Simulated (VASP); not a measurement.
# MnGe (F-43m) in VASP: single point with PBE

Aim: the single point of MnGe with PBE.

Program: VASP 6.6.1. These are calculated values, not measurements. Logs are shortened: lines on timing, memory, paths and dates and some standing lists are left out, and cuts for length are marked.

**1. The cell of the first run**

It takes space group F-43m (No. 216, cubic). Conventional cell: a = 5.690 Å, b = 5.690 Å, c = 5.690 Å, α = 90.00°, β = 90.00°, γ = 90.00°. Mn (site symmetry -43m) has 4 Ge at 2.46 Å within 3.3 Å. Ge (site symmetry -43m) has 4 Mn at 2.46 Å within 3.3 Å.

**2. Single point, PBE, collinear spin, ferromagnetic start**

Contents of INCAR:

```
PREC = Accurate
ENCUT = 500
EDIFF = 1E-6
ISMEAR = -1
SIGMA = 0.1
LREAL = F
LASPH = T
NELM = 200
ALGO = Normal
ISIF = 2
LWAVE = F
LCHARG = T
ISPIN = 2
MAGMOM = 3.5 0
LORBIT = 11
LMAXMIX = 4
GGA = PE
LELF = T
LVHAR = T
NBANDS = 24
GGA_COMPAT = F
```

Contents of KPOINTS:

```
Automatic mesh
0
Gamma
  10 10 10
```

Contents of POSCAR:

```
MnGe
1.0
    0.0000000000      2.8450000000      2.8450000000
    2.8450000000      0.0000000000      2.8450000000
    2.8450000000      2.8450000000      0.0000000000
Mn Ge
1 1
Direct
    0.0000000000      0.0000000000      0.0000000000
    0.2500000000      0.2500000000      0.2500000000
```

Potentials or basis: VASP PAW PBE potentials, release 64 (Mn_pv, Ge_d).

Started as:

```console
> cat potpaw_PBE.64/Mn_pv/POTCAR potpaw_PBE.64/Ge_d/POTCAR > POTCAR
> mpirun -np 1 vasp_std > vasp.out
```

OUTCAR:

```text
PREC = Accurate
   ENCUT = 500
   EDIFF = 1E-6
   ISMEAR = -1
   LREAL = F
   LASPH = T
   NELM = 200
   ISIF = 2
   ISPIN = 2
   LORBIT = 11
   GGA = PE

 ion  position               nearest neighbor table
   1  0.000  0.000  0.000-   2 2.46   2 2.46   2 2.46   2 2.46
   2  0.250  0.250  0.250-   1 2.46   1 2.46   1 2.46   1 2.46

  LATTYP: Found a face centered cubic cell.
 ALAT       =     5.6900000000

  Lattice vectors:

 A1 = (   0.0000000000,   2.8450000000,   2.8450000000)
 A2 = (   2.8450000000,   0.0000000000,   2.8450000000)
 A3 = (   2.8450000000,   2.8450000000,   0.0000000000)

Analysis of symmetry for initial positions (statically):
=====================================================================
 Subroutine PRICEL returns:
 Original cell was already a primitive cell.

 Routine SETGRP: Setting up the symmetry group for a
 face centered cubic supercell.

 Subroutine GETGRP returns: Found 24 space group operations
 (whereof 24 operations were pure point group operations)
 out of a pool of 48 trial point group operations.

The static configuration has the point symmetry T_d .

Analysis of symmetry for dynamics (positions and initial velocities):
=====================================================================
 Subroutine PRICEL returns:
 Original cell was already a primitive cell.

 Routine SETGRP: Setting up the symmetry group for a
 face centered cubic supercell.

 Subroutine GETGRP returns: Found 24 space group operations
 (whereof 24 operations were pure point group operations)
 out of a pool of 48 trial point group operations.

The dynamic configuration has the point symmetry T_d .

Analysis of structural, dynamic, and magnetic symmetry:
=====================================================================
 Subroutine PRICEL returns:
 Original cell was already a primitive cell.

 Routine SETGRP: Setting up the symmetry group for a
 face centered cubic supercell.

 Subroutine GETGRP returns: Found 24 space group operations
 (whereof 24 operations were pure point group operations)
 out of a pool of 48 trial point group operations.

The overall configuration has the point symmetry T_d .

 Subroutine INISYM returns: Found 24 space group operations
 (whereof 24 operations are pure point group operations),
 and found     1 'primitive' translations

----------------------------------------------------------------------------------------
[... 113 lines left out ...]
     AMIX_MAG =   1.60;   BMIX_MAG =  1.00
  volume/ion in A,a.u.               =      23.03       155.40
  Fermi-wavevector in a.u.,A,eV,Ry     =   1.370157  2.589222 25.542646  1.877331
  Thomas-Fermi vector in A             =   2.495969
   LORBIT       =     11    0 simple, 1 ext, 2 COOP (PROOUT), +10 PAW based schemes
   GGA     = PE    functional components
   LHFCALC =     F    Hartree Fock is set to
   AEXX    =    0.0000 exact exchange contribution
   IVDW    =     0    specifies the selected vdW correction
   LEPSILON=     F    determine dielectric tensor
   LRPA    =     F    only Hartree local field effects (RPA)
 spin polarized calculation
  energy-cutoff  :      500.00
  volume of cell :       46.06
 maximum number of plane-waves:      1211
 NGX is ok and might be reduce to    30
   NGX = 15   NGY = 15   NGZ = 15

 number of electron      27.0000009 magnetization       2.9678298

 Free energy of the ion-electron system (eV)
  ---------------------------------------------------
  ext. energy  EPLUGINS =         0.00000000
  ---------------------------------------------------
  free energy    TOTEN  =       -12.23330776 eV

  energy without entropy =      -12.20817006  energy(sigma->0) =      -12.22073891

 E-fermi :   3.6152     XC(G=0):  -9.7466

 val. band max:        3.6126577830   @ k =  -0.3000   0.3000   0.1000
 cond. band min:       3.6317636526   @ k =   0.4000   0.2000   0.1000
 fundamental gap:      0.0191058696
 Fermi energy:         3.6152330405

 spin component 1

 k-point     1 :       0.0000    0.0000    0.0000
  band No.  band energies     occupation
      1     -45.9952      1.00000
      2     -45.9952      1.00000
      3     -45.9952      1.00000
      4     -20.0833      1.00000
      5     -20.0833      1.00000
      6     -20.0833      1.00000
[... 637 lines left out ...]
     23      18.3684      0.00000
     24      19.4932      0.00000

 [... further k-points ...]

 spin component 2

 k-point     1 :       0.0000    0.0000    0.0000
  band No.  band energies     occupation
      1     -42.4989      1.00000
      2     -42.4989      1.00000
      3     -42.4989      1.00000
      4     -20.1399      1.00000
      5     -20.1399      1.00000
      6     -20.1399      1.00000
[... 637 lines left out ...]
     23      18.3081      0.00000
     24      19.8137      0.00000

 [... further k-points ...]

------------------------ aborting loop because EDIFF is reached ----------------------------------------

  FORCE on cell =-STRESS in cart. coord.  units (eV):
  Direction    XX          YY          ZZ          XY          YZ          ZX
  --------------------------------------------------------------------------------------
  -------------------------------------------------------------------------------------
  Total       -0.4962071     -0.4962071     -0.4962071      0.0000000     -0.0000000      0.0000000
  in kB      -17.2622231    -17.2622231    -17.2622231      0.0000000     -0.0000000      0.0000000
  external PRESSURE =     -17.2622231 kB  Pullay stress =       0.0000000 kB

 VOLUME and BASIS-vectors are now :
 -----------------------------------------------------------------------------
  energy-cutoff  :      500.00
  volume of cell :       46.06
      direct lattice vectors                 reciprocal lattice vectors
     0.000000000  2.845000000  2.845000000    -0.175746924  0.175746924  0.175746924
     2.845000000  0.000000000  2.845000000     0.175746924 -0.175746924  0.175746924
     2.845000000  2.845000000  0.000000000     0.175746924  0.175746924 -0.175746924

 POSITION                                       TOTAL-FORCE (eV/Angst)
 -----------------------------------------------------------------------------------
      0.00000      0.00000      0.00000        -0.000000      0.000000     -0.000000
      1.42250      1.42250      1.42250         0.000000     -0.000000      0.000000
 -----------------------------------------------------------------------------------
    total drift:                               -0.000001     -0.000001     -0.000001

  FREE ENERGIE OF THE ION-ELECTRON SYSTEM (eV)
  ---------------------------------------------------
  free  energy   TOTEN  =       -12.2333077632 eV

  energy  without entropy=      -12.2081700649  energy(sigma->0) =      -12.22073891

 total charge

# of ion       s       p       d       tot
------------------------------------------
    1        0.338   6.174   5.030  11.542
    2        1.181   1.222   9.996  12.399
--------------------------------------------------
tot          1.519   7.396  15.026  23.941

 magnetization (x)

# of ion       s       p       d       tot
------------------------------------------
    1        0.048  -0.013   3.268   3.303
    2       -0.022  -0.324   0.025  -0.320
--------------------------------------------------
tot          0.026  -0.337   3.293   2.982
```

OSZICAR:

```text
N       E                     dE             d eps       ncg     rms          rms(c)
DAV:   1     0.228175794998E+03    0.22818E+03   -0.13882E+04  5328   0.237E+03
DAV:   2     0.103751485980E+02   -0.21780E+03   -0.20732E+03  4568   0.541E+02
DAV:   3    -0.130900007311E+02   -0.23465E+02   -0.23297E+02  5288   0.118E+02
DAV:   4    -0.138078570052E+02   -0.71786E+00   -0.71776E+00  4984   0.214E+01
DAV:   5    -0.138204821334E+02   -0.12625E-01   -0.12625E-01  5440   0.329E+00    0.128E+01
DAV:   6    -0.171715742595E+02   -0.33511E+01   -0.50924E+01  4688   0.429E+01    0.258E+01
DAV:   7    -0.120894282287E+02    0.50821E+01   -0.32990E+01  4832   0.323E+01    0.496E+00
DAV:   8    -0.121968743011E+02   -0.10745E+00   -0.33789E-01  4816   0.369E+00    0.233E+00
DAV:   9    -0.122300892344E+02   -0.33215E-01   -0.24859E-01  4944   0.241E+00    0.889E-01
DAV:  10    -0.122299735103E+02    0.11572E-03   -0.14894E-02  5144   0.638E-01    0.686E-01
DAV:  11    -0.122328809702E+02   -0.29075E-02   -0.60234E-03  4944   0.459E-01    0.225E-01
DAV:  12    -0.122332306715E+02   -0.34970E-03   -0.28354E-03  5264   0.298E-01    0.113E-01
DAV:  13    -0.122332888192E+02   -0.58148E-04   -0.17155E-04  4736   0.103E-01    0.571E-02
DAV:  14    -0.122333077492E+02   -0.18930E-04   -0.79539E-05  5320   0.534E-02    0.914E-03
DAV:  15    -0.122333077632E+02   -0.13993E-07   -0.27407E-06  4176   0.107E-02
   1 F= -.12233308E+02 E0= -.12220739E+02  d E =-.251377E-01  mag=     2.9680
```

stdout:

```text
POSCAR found type information on POSCAR MnGe
 POSCAR found :  2 types and       2 ions
 scaLAPACK will be used
 LDA part: xc-table for (Slater+PW92), standard interpolation
 POSCAR, INCAR and KPOINTS ok, starting setup
 FFT: planning ... GRIDC
 FFT: planning ... GRID_SOFT
 FFT: planning ... GRID
 WAVECAR not read
 entering main loop
```

Wall time 2.4 min (1 thread of Intel Xeon (Emerald Rapids), shared host); peak memory 0.23 GiB.

Results:

| Quantity | Value |
| --- | --- |
| Free energy | -12.2333 eV |
| Pressure | -1.7 GPa |
| Band gap on the k mesh | zero (filled and empty bands overlap) |
| Net moment | 2.97 μB per cell |
| Site moments | Mn +3.30; Ge -0.32 μB |
| Valence electrons inside the program's atomic spheres | Mn 11.54; Ge 12.40 |

Levels at points of the mesh, in eV from the Fermi level:
Spin up:
```tsv
k point	band 13	band 14	band 15	band 16	band 17	band 18
(0.00, 0.00, 0.00)	-2.18	-2.18	4.52	4.52	4.52	5.02
(0.50, 0.00, 0.00)	-2.03	-2.03	-1.60	2.77	2.77	5.59
(0.50, 0.50, 0.00)	-2.03	-1.96	-1.30	0.47	0.47	4.41
```
Spin down:
| k point | band 8 | band 9 | band 10 | band 11 | band 12 | band 13 | band 14 | band 15 | band 16 | band 17 |
| --- | --- | --- | --- | --- | --- | --- | --- | --- | --- | --- |
| (0.00, 0.00, 0.00) | -23.74 | -9.52 | -1.05 | -1.05 | -1.05 | 1.09 | 1.09 | 5.25 | 5.30 | 5.30 |
| (0.50, 0.00, 0.00) | -23.74 | -8.09 | -3.35 | -0.83 | -0.83 | 1.04 | 1.15 | 1.15 | 3.52 | 3.52 |
| (0.50, 0.50, 0.00) | -23.73 | -7.57 | -3.20 | -0.55 | -0.55 | 0.16 | 1.31 | 1.38 | 1.58 | 1.58 |
